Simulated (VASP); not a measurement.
# Band-edge properties of TiSi, part 3 of 3

The runs below take TiSi at its given cell and follow the band edges through several levels. The cell is generated by rule, not measured, and may not be a known phase.

VASP 6.6.1, plane waves and PAW; the level of theory is named at each step.

Still holding for the runs below: The k-mesh is coarse for a metal.

So far. Step 3 (Bands on a dense mesh): At -17.6 GPa the cell is away from the equilibrium volume of this level: left free, it would shrink. Step 5 (Orbitals for bands with HSE06): The run ends at a pressure of -14.71 GPa.

The structure was built from a prototype and need not be the compound's stable phase.

## (6) Bands with HSE06

This step: HSE06; plane waves and PAW (Ti_sv, Si); invented cell (VASP 6.6.1).

A quarter of screened exact exchange corrects much of the semilocal gap error; its cost forces a coarser mesh.

Contents of INCAR:

```
SYSTEM = TiSi
PREC = Accurate
ENCUT = 400
EDIFF = 1E-06
NELM = 100
ISMEAR = 0
SIGMA = 0.02
LREAL = .FALSE.
ALGO = Normal
LHFCALC = .TRUE.
AEXX = 0.25
GGA = PE
HFSCREEN = 0.2
LASPH = .TRUE.
NBANDS = 14
PRECFOCK = Fast
LORBIT = 11
LWAVE = .FALSE.
LCHARG = .FALSE.
KPAR = 4
ISIF = 2
```

Contents of POSCAR:

```
TiSi
1.0
    0.0000000000      2.7050000000      2.7050000000
    2.7050000000      0.0000000000      2.7050000000
    2.7050000000      2.7050000000      0.0000000000
Ti Si
1 1
Direct
    0.0000000000      0.0000000000      0.0000000000
    0.5000000000      0.5000000000      0.5000000000
```

Contents of KPOINTS:

```
Automatic mesh
0
Gamma
6 6 6
0 0 0
```

Contents of KPOINTS_OPT:

```
Line mode
8
Line-mode
Reciprocal
  0.00000000   0.00000000   0.00000000 GAMMA
  0.50000000   0.00000000   0.50000000 X

  0.50000000   0.00000000   0.50000000 X
  0.50000000   0.25000000   0.75000000 W

  0.50000000   0.25000000   0.75000000 W
  0.37500000   0.37500000   0.75000000 K

  0.37500000   0.37500000   0.75000000 K
  0.00000000   0.00000000   0.00000000 GAMMA

  0.00000000   0.00000000   0.00000000 GAMMA
  0.50000000   0.50000000   0.50000000 L

  0.50000000   0.50000000   0.50000000 L
  0.62500000   0.25000000   0.62500000 U

  0.62500000   0.25000000   0.62500000 U
  0.50000000   0.25000000   0.75000000 W

  0.50000000   0.25000000   0.75000000 W
  0.50000000   0.50000000   0.50000000 L

  0.50000000   0.50000000   0.50000000 L
  0.37500000   0.37500000   0.75000000 K

  0.62500000   0.25000000   0.62500000 U
  0.50000000   0.00000000   0.50000000 X
```

Potentials, in the order of the species: Ti_sv and Si (PBE family, release 64).

The WAVECAR or CHGCAR of an earlier step is read.

Run with:

```console
$ mpirun -np 4 vasp_std
```

The program printed:

```text
[banner, memory and clock lines left out]
running    4 mpi-ranks, on    1 nodes
 distrk:  each k-point on    1 cores,    4 groups
 distr:  one band on    1 cores,    1 groups

 POSCAR found type information on POSCAR TiSi
 POSCAR found :  2 types and       2 ions
 LDA part: xc-table for (Slater+PW92), standard interpolation
 found WAVECAR, reading the header
 POSCAR, INCAR and KPOINTS ok, starting setup
 FFT: planning ... GRIDC
 FFT: planning ... GRID_SOFT
 FFT: planning ... GRID
 reading WAVECAR
 the WAVECAR file was read successfully
 initial charge from wavefunction
 entering main loop
       N       E                     dE             d eps       ncg     rms          rms(c)
DAV:   1    -0.164177348195E+02   -0.16418E+02   -0.77245E-01   460   0.786E+00    0.340E+00
DAV:   2    -0.162925616415E+02    0.12517E+00   -0.30601E-01   462   0.881E+00    0.165E+00
DAV:   3    -0.163230977803E+02   -0.30536E-01   -0.19649E-02   532   0.153E+00    0.115E+00
DAV:   4    -0.163173350111E+02    0.57628E-02   -0.21120E-02   478   0.211E+00    0.639E-01
DAV:   5    -0.163183566868E+02   -0.10217E-02   -0.18092E-03   478   0.606E-01    0.332E-01
DAV:   6    -0.163183545082E+02    0.21786E-05   -0.82549E-04   484   0.365E-01    0.200E-01
DAV:   7    -0.163184059816E+02   -0.51473E-04   -0.16305E-04   490   0.211E-01    0.115E-01
DAV:   8    -0.163184202479E+02   -0.14266E-04   -0.47683E-05   538   0.870E-02    0.645E-02
DAV:   9    -0.163184223555E+02   -0.21076E-05   -0.60673E-06   508   0.389E-02    0.369E-02
DAV:  10    -0.163184253636E+02   -0.30081E-05   -0.17529E-06   482   0.114E-02    0.215E-02
DAV:  11    -0.163184266837E+02   -0.13201E-05   -0.63687E-07   308   0.126E-02    0.127E-02
DAV:  12    -0.163184276241E+02   -0.94038E-06   -0.14962E-07   224   0.419E-03
   1 F= -.16318428E+02 E0= -.16318284E+02  d E =-.287036E-03
 Start KPOINTS_OPT (optional k-point list driver)
k-point batch [1-16\80]
       N       E                     dE             ncg
DAV:   1    -0.231497947639E+04   -0.90275E+04      448
DAV:   2    -0.420589561911E+04   -0.18909E+04      478
DAV:   3    -0.431928418136E+04   -0.11339E+03      630
DAV:   4    -0.432335761081E+04   -0.40734E+01      580
DAV:   5    -0.432348555258E+04   -0.12794E+00      590
DAV:   6    -0.432348966347E+04   -0.41109E-02      574
DAV:   7    -0.432348980764E+04   -0.14417E-03      578
DAV:   8    -0.432348981363E+04   -0.59863E-05      512
DAV:   9    -0.432348981387E+04   -0.24138E-06      422
[...]
k-point batch [65-80\80]
       N       E                     dE             ncg
DAV:   1    -0.241973958668E+04   -0.10985E+05      454
DAV:   2    -0.427451574687E+04   -0.18548E+04      472
DAV:   3    -0.438562644470E+04   -0.11111E+03      660
DAV:   4    -0.438986379955E+04   -0.42374E+01      582
DAV:   5    -0.439001507666E+04   -0.15128E+00      584
DAV:   6    -0.439002037461E+04   -0.52979E-02      544
DAV:   7    -0.439002053421E+04   -0.15961E-03      546
DAV:   8    -0.439002054105E+04   -0.68411E-05      528
DAV:   9    -0.439002054135E+04   -0.29230E-06      394
```

It took 5.4 min on 4 MPI ranks of Intel Xeon 6975P-C (Granite Rapids), shared host; peak memory 1.1 GiB.

From OUTCAR (step 6):

```text
   k-points           NKPTS =     16   k-points in BZ     NKDIM =    216   number of bands    NBANDS=     14

   NELECT =      16.0000    total number of electrons

  exchange ACFDT corr.  =         0.00000000  see jH, gK, PRB 81, 115126

 E-fermi :   6.5259

 k-point     1 :       0.0000    0.0000    0.0000
  band No.  band energies     occupation
    ...
      3     -30.4919      2.00000
      4     -30.4919      2.00000
      5      -4.3537      2.00000
      6       6.4848      1.99635
      7       6.4848      1.99634
      8       6.9925      0.00000
      9       6.9925      0.00000
     10       6.9925      0.00000
     11       9.3410      0.00000
     12       9.3410      0.00000
    ...

  Total       -4.2177344     -4.2177344     -4.2177344      0.0000000      0.0000000     -0.0000000
  in kB     -170.7096255   -170.7096255   -170.7096255      0.0000000      0.0000000     -0.0000000
  external PRESSURE =    -170.7096255 kB  Pullay stress =       0.0000000 kB

 POSITION                                       TOTAL-FORCE (eV/Angst)
 -----------------------------------------------------------------------------------
      0.00000      0.00000      0.00000        -0.000000     -0.000000     -0.000000
      2.70500      2.70500      2.70500         0.000000      0.000000      0.000000
 -----------------------------------------------------------------------------------
    total drift:                                0.000000      0.000000      0.000000

  FREE ENERGIE OF THE ION-ELECTRON SYSTEM (eV)
  ---------------------------------------------------
  free  energy   TOTEN  =       -16.3184276241 eV

  energy  without entropy=      -16.3181405879  energy(sigma->0) =      -16.31828411

[... 7 parts as in an earlier step ...]

[... 9 further parts left out ...]
```

Numbers from this step:

```yaml
scf_cycles: 12
free_energy_toten: -16.32 eV
energy_at_zero_smearing: -16.32 eV
fermi_energy: 6.526 eV
pressure: -17.07 GPa
```

Electronic bands along the path, in eV, zero at the Fermi level; # counts the bands kept:

```
          point      #1     #2     #3     #4     #5    #6    #7    #8
              Γ  -10.88  -0.04  -0.04   0.47   0.47  0.47  2.82  2.82
0.43 of the way   -9.94  -2.33  -0.24  -0.06  -0.06  0.24  3.25  3.25
              X   -8.08  -3.94  -1.14  -0.11  -0.11  0.68  2.38  2.38
0.57 of the way   -7.86  -3.70  -2.33  -1.80   1.23  1.53  2.36  2.38
              W   -7.71  -3.17  -3.17  -2.45   1.69  2.07  2.07  2.39
0.57 of the way   -7.77  -3.50  -3.20  -1.82   1.21  2.17  2.20  2.55
              K   -7.80  -3.57  -3.28  -1.47   0.92  2.16  2.34  2.62
0.43 of the way   -9.07  -3.17  -2.00  -1.84   1.30  1.39  2.68  3.28
              Γ  -10.88  -0.04  -0.04   0.47   0.47  0.47  2.82  2.82
0.57 of the way   -9.60  -2.76  -1.53  -1.53   1.23  1.23  2.30  5.08
              L   -8.01  -5.29  -2.12  -2.12   1.96  1.96  2.59  5.23
0.57 of the way   -7.88  -4.58  -2.70  -1.88   1.62  1.99  2.26  3.61
              U   -7.80  -3.57  -3.28  -1.47   0.92  2.16  2.34  2.62
0.43 of the way   -7.77  -3.50  -3.20  -1.82   1.21  2.17  2.20  2.55
              W   -7.71  -3.17  -3.17  -2.45   1.69  2.07  2.07  2.39
0.57 of the way   -7.90  -4.75  -2.53  -1.98   1.77  1.91  2.32  4.12
              L   -8.01  -5.29  -2.12  -2.12   1.96  1.96  2.59  5.23
0.43 of the way   -7.93  -4.88  -2.46  -1.98   1.76  1.97  2.37  4.19
              K   -7.80  -3.57  -3.28  -1.47   0.92  2.16  2.34  2.62
      jump to U   -7.80  -3.57  -3.28  -1.47   0.92  2.16  2.34  2.62
0.43 of the way   -7.96  -3.82  -2.17  -0.89   0.35  1.76  2.31  2.43
              X   -8.08  -3.94  -1.14  -0.11  -0.11  0.68  2.38  2.38
```

Of the projections kept (Ti, Si), the largest for each band there; the rest of the weight can lie on other orbitals:

```
point       #1       #2       #3       #4       #5       #6       #7       #8
    Γ  Si 0.79  Ti 1.00  Ti 1.00  Ti 1.00  Ti 1.00  Ti 1.00  Si 0.90  Si 0.90
    X  Si 0.76  Si 0.67  Ti 1.00  Si 0.77  Si 0.77  Ti 1.00  Ti 1.00  Ti 1.00
    W  Si 0.79  Ti 0.50  Ti 0.50  Ti 0.64  Ti 0.98  Ti 0.92  Ti 0.92  Ti 1.00
    K  Si 0.79  Si 0.58  Ti 0.58  Ti 0.70  Ti 0.91  Ti 1.00  Ti 0.95  Ti 0.97
    Γ  Si 0.79  Ti 1.00  Ti 1.00  Ti 1.00  Ti 1.00  Ti 1.00  Si 0.90  Si 0.90
    L  Si 0.89  Ti 0.54  Ti 0.76  Ti 0.76  Ti 1.00  Ti 1.00  Ti 0.97  Si 0.76
```

The electronic bands as a text plot (rows in eV, shown from -8.0 to 2.4 only):

```
    2.2 |        ***********         ***    **********    *******
    1.8 |            **   **           ******    ***********
    1.3 |          **  *    **        *      ** *           ** *
    0.9 |         **    **    **     *         *              * *
    0.5 |**  *****             ******
    0.0 |**********             ****                           **
   -0.4 | * ***   *            *** **                           *
   -0.8 |      *               *    *                          *
   -1.3 |  *    ****     *    *      *         *              * *
   -1.7 |           *   * * ***      ***     ** *          *** *
   -2.1 |   *      **  *   ****         *****    * ********
   -2.6 |            **    *          *     *     *  *    **
   -3.0 |    **      ***  * **               *  *****       * *
   -3.4 |      *     *****                    **** *         *
   -3.9 |       *****     **           *      *     *        ****
   -4.3 |                                    *              *
   -4.7 |                               *   *        *    **
   -5.2 |                                ***          ****
   -5.6 |
   -6.0 |
   -6.5 |
   -6.9 |
   -7.3 |
   -7.8 |          ********                *************  *****
         Γ       X    W  K        Γ      L     U  W     L   K|U X
```

Of the bands kept, 3 cross the Fermi level on this path.

## (7) Results

| Item | Value |
| --- | --- |
| gap, PBEsol | none |
| gap with spin-orbit coupling | none |
| gap, HSE06 without spin-orbit coupling | none |

**Reading.** At this level the bands overlap or touch. Masses were not obtained, since there is no gap at this level. The strain response was not obtained, since there is no gap at this level.

[Lines on the potential files, build, host, timing and source positions are cut from VASP's logs without a mark.]

[Logs are printed without paths, hosts, clocks, repeated set-up lines and the standing remarks that a program may print on its own settings, such as how far it seeks lower states.]

[Hosts, paths, dates, database ids (printed as entryN), source tags and the programs' standing remarks are cut or masked in the printed files.]

[In band tables of VASP the shares of atoms and orbitals are scaled to a sum of 1 inside the atoms' spheres.]
